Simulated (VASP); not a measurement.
# Tl2Se in VASP: single point with LDA

Aim: the single point of Tl2Se with LDA.

Everything below comes from runs of VASP 6.6.1. Logs are shortened: lines on timing, memory, paths and dates and some standing lists are left out, and cuts for length are marked.

### 1 The cell of the first run

The typed cell holds 6 atoms: a = 5.213 Å, b = 7.296 Å, c = 5.187 Å, α = 90.00°, β = 90.00°, γ = 90.00°.

### 2 Single point, LDA

INCAR

```
PREC = Accurate
ENCUT = 520
EDIFF = 1E-6
ISMEAR = 0
SIGMA = 0.01
LREAL = F
LASPH = T
NELM = 60
ALGO = Normal
ISIF = 2
LWAVE = F
LCHARG = F
NBANDS = 41
```

KPOINTS

```
Automatic mesh
0
Gamma
  6 4 6
```

POSCAR

```
Tl2Se
1.0
    5.2128082652      0.0000000000      0.0000000000
    0.0000000000      7.2963125852      0.0000000000
    0.0000000000      0.0000000000      5.1871045690
Tl Se
4 2
Direct
    0.4999513083      0.7505546170      0.0000000000
    0.5000486917      0.2494453830      0.0000000000
    1.0000486917      0.2505546170      0.5000000000
   -0.0000486917      0.7494453830      0.5000000000
    0.0000000000      0.0000000000      0.0000000000
    0.5000000000      0.5000000000      0.5000000000
```

Potentials or basis: VASP PAW LDA potentials, release 64 (Tl_d, Se).

Command:

```sh
cat potpaw_LDA.64/Tl_d/POTCAR potpaw_LDA.64/Se/POTCAR > POTCAR
mpirun -np 1 vasp_std > vasp.out
```

OUTCAR:

```text
PREC = Accurate
   ENCUT = 520
   EDIFF = 1E-6
   ISMEAR = 0
   LREAL = F
   LASPH = T
   NELM = 60
   ISIF = 2

 ion  position               nearest neighbor table
   1  0.500  0.751  0.000-   6 3.17   6 3.17   5 3.18   5 3.18   2 3.64   2 3.66   4 3.68   4 3.68
                             4 3.68   4 3.68
   2  0.500  0.249  0.000-   6 3.17   6 3.17   5 3.18   5 3.18   1 3.64   1 3.66   3 3.68   3 3.68
                             3 3.68   3 3.68
   3  0.000  0.251  0.500-   5 3.17   5 3.17   6 3.18   6 3.18   4 3.64   4 3.66   2 3.68   2 3.68
                             2 3.68   2 3.68
   4  1.000  0.749  0.500-   5 3.17   5 3.17   6 3.18   6 3.18   3 3.64   3 3.66   1 3.68   1 3.68
                             1 3.68   1 3.68
   5  0.000  0.000  0.000-   3 3.17   4 3.17   3 3.17   4 3.17   1 3.18   2 3.18   2 3.18   1 3.18

   6  0.500  0.500  0.500-   1 3.17   2 3.17   1 3.17   2 3.17   3 3.18   4 3.18   3 3.18   4 3.18

  LATTYP: Found a simple orthorhombic cell.
 ALAT       =     5.1871045690
 B/A-ratio  =     1.0049553071
 C/A-ratio  =     1.4066253125

  Lattice vectors:

 A1 = (   0.0000000000,   0.0000000000,   5.1871045690)
 A2 = (   5.2128082652,   0.0000000000,   0.0000000000)
 A3 = (   0.0000000000,   7.2963125852,   0.0000000000)

Analysis of symmetry for initial positions (statically):
=====================================================================
 Subroutine PRICEL returns:
 Original cell was already a primitive cell.

 Routine SETGRP: Setting up the symmetry group for a
 simple orthorhombic supercell.

 Subroutine GETGRP returns: Found  8 space group operations
 (whereof  4 operations were pure point group operations)
 out of a pool of  8 trial point group operations.

The static configuration has the point symmetry C_2h.
 The point group associated with its full space group is D_2h.

Analysis of symmetry for dynamics (positions and initial velocities):
=====================================================================
 Subroutine PRICEL returns:
 Original cell was already a primitive cell.

 Routine SETGRP: Setting up the symmetry group for a
 simple orthorhombic supercell.

 Subroutine GETGRP returns: Found  8 space group operations
 (whereof  4 operations were pure point group operations)
 out of a pool of  8 trial point group operations.

The dynamic configuration has the point symmetry C_2h.
 The point group associated with its full space group is D_2h.

 Subroutine INISYM returns: Found  8 space group operations
[... 101 lines left out ...]
   LSORBIT =      F    spin-orbit coupling
   LASPH  =      T    aspherical Exc in radial PAW
   ENCUT  =  520.0 eV  38.22 Ry    6.18 a.u.   9.69 13.57  9.64*2*pi/ulx,y,z
   NELM   =     60;   NELMIN=  2; NELMDL= -5     # of ELM steps
   EDIFF  = 0.1E-05   stopping-criterion for ELM
   LREAL  =      F    real-space projection
[... 7 lines left out ...]
   TEBEG  =    0.0;   TEEND  =   0.0 temperature during run
   PSTRESS=    0.0 pullay stress
   NELECT =      64.0000    total number of electrons
   NUPDOWN=      -1.0000    fix difference up-down
   EMIN   =  10.00;   EMAX   =-10.00  energy-range for DOS
   EFERMI =   0.00;   METHOD = LEGACY
   ISMEAR =     0;   SIGMA  =   0.01  broadening in eV -4-tet -1-fermi 0-gaus
   EFERMI_NEDOS =   21; number of points for ismear=-14 and -15
   IALGO  =     38    algorithm
   IMIX   =      4    mixing-type and parameters
     AMIX     =   0.40;   BMIX     =  1.00
     AMIX_MAG =   1.60;   BMIX_MAG =  1.00
  volume/ion in A,a.u.               =      32.88       221.89
  Fermi-wavevector in a.u.,A,eV,Ry     =   1.124868  2.125692 17.215822  1.265327
  Thomas-Fermi vector in A             =   2.261542
   LORBIT       =      0    0 simple, 1 ext, 2 COOP (PROOUT), +10 PAW based schemes
   GGA     = CA    functional components
   LHFCALC =     F    Hartree Fock is set to
   AEXX    =    0.0000 exact exchange contribution
   IVDW    =     0    specifies the selected vdW correction
   LEPSILON=     F    determine dielectric tensor
   LRPA    =     F    only Hartree local field effects (RPA)
 non-spin polarized calculation
 Gauss-broadening in eV      SIGMA  =   0.01
  energy-cutoff  :      520.00
  volume of cell :      197.29
 maximum number of plane-waves:      5371
 NGX is ok and might be reduce to    40
   NGX = 19   NGY = 27   NGZ = 19

 number of electron      63.9999992 magnetization

 Free energy of the ion-electron system (eV)
  ---------------------------------------------------
  ext. energy  EPLUGINS =         0.00000000
  ---------------------------------------------------
  free energy    TOTEN  =       -21.15517123 eV

  energy without entropy =      -21.15517123  energy(sigma->0) =      -21.15517123

 E-fermi :   3.8437     XC(G=0):  -9.2189

 val. band max:        3.7546515645   @ k =   0.5000   0.2500   0.5000
 cond. band min:       3.9788517076   @ k =   0.5000   0.2500   0.5000
 fundamental gap:      0.2242001431
 Fermi energy:         3.8436726146

 k-point     1 :       0.0000    0.0000    0.0000
  band No.  band energies     occupation
      1      -9.0243      2.00000
      2      -8.8883      2.00000
      3      -7.5521      2.00000
      4      -7.5402      2.00000
      5      -7.5151      2.00000
      6      -7.4693      2.00000
[... 1045 lines left out ...]
     40       7.6695      0.00000
     41       8.4322      0.00000

 [... further k-points ...]

------------------------ aborting loop because EDIFF is reached ----------------------------------------

  FORCE on cell =-STRESS in cart. coord.  units (eV):
  Direction    XX          YY          ZZ          XY          YZ          ZX
  --------------------------------------------------------------------------------------
  -------------------------------------------------------------------------------------
  Total       -1.7748221     -1.7362821     -1.7726106      0.0000000      0.0000000      0.0000000
  in kB      -14.4133600    -14.1003756    -14.3954001      0.0000000      0.0000000      0.0000000
  external PRESSURE =     -14.3030452 kB  Pullay stress =       0.0000000 kB

 VOLUME and BASIS-vectors are now :
 -----------------------------------------------------------------------------
  energy-cutoff  :      520.00
  volume of cell :      197.29
      direct lattice vectors                 reciprocal lattice vectors
     5.212808265  0.000000000  0.000000000     0.191835178  0.000000000  0.000000000
     0.000000000  7.296312585  0.000000000     0.000000000  0.137055532  0.000000000
     0.000000000  0.000000000  5.187104569     0.000000000  0.000000000  0.192785780

 POSITION                                       TOTAL-FORCE (eV/Angst)
 -----------------------------------------------------------------------------------
      2.60615      5.47628      0.00000         0.000265     -0.000411     -0.000000
      2.60666      1.82003      0.00000        -0.000265      0.000411      0.000000
      0.00025      1.82812      2.59355        -0.000265     -0.000411      0.000000
      5.21255      5.46819      2.59355         0.000265      0.000411     -0.000000
      0.00000      0.00000      0.00000         0.000000      0.000000      0.000000
      2.60640      3.64816      2.59355         0.000000      0.000000      0.000000
 -----------------------------------------------------------------------------------
    total drift:                               -0.000000      0.000000      0.000000

  FREE ENERGIE OF THE ION-ELECTRON SYSTEM (eV)
  ---------------------------------------------------
  free  energy   TOTEN  =       -21.1551712331 eV

  energy  without entropy=      -21.1551712331  energy(sigma->0) =      -21.15517123
```

stdout:

```text
POSCAR found type information on POSCAR TlSe
 POSCAR found :  2 types and       6 ions
 scaLAPACK will be used
 LDA part: xc-table for (Slater(with rela. corr.)+CA(PZ))
 , standard interpolation
 POSCAR, INCAR and KPOINTS ok, starting setup
 FFT: planning ... GRIDC
 FFT: planning ... GRID_SOFT
 FFT: planning ... GRID
 WAVECAR not read
 entering main loop
```

Run time: 3.8 min. Hardware: 1 thread of Intel Xeon Platinum 8259CL at 2.50GHz (Skylake/Cascade Lake), shared host; peak memory 0.43 GiB.

Results:

* Free energy: -21.1552 eV
* Pressure: -1.4 GPa
* Band gap on the k mesh: 0.22 eV

Levels at points of the mesh, in eV from the valence-band top:
```
           k point  band 29  band 30  band 31  band 32  band 33  band 34  band 35  band 36
(0.00, 0.00, 0.00)    -1.87    -1.86    -1.84    -0.51     0.61     0.94     0.97     1.01
(0.50, 0.00, 0.00)    -1.80    -1.80    -1.14    -1.14     1.73     1.73     2.75     2.75
(0.00, 0.50, 0.00)    -2.65    -2.65    -1.12    -1.12     1.99     1.99     2.11     2.11
(0.50, 0.50, 0.00)    -2.35    -2.35    -0.04    -0.04     1.83     1.83     1.87     1.87
(0.00, 0.00, 0.50)    -1.82    -1.82    -1.17    -1.17     1.72     1.72     2.73     2.73
(0.50, 0.00, 0.50)    -3.20    -3.20    -0.48    -0.48     0.61     0.61     3.62     3.62
(0.00, 0.50, 0.50)    -2.35    -2.35    -0.05    -0.05     1.81     1.81     1.84     1.84
(0.50, 0.50, 0.50)    -0.86    -0.86    -0.85    -0.85     0.81     0.81     1.76     1.76
```

Caveat: spin-orbit coupling is left out, which moves the levels of the heavy elements. A k mesh can miss the band edges.
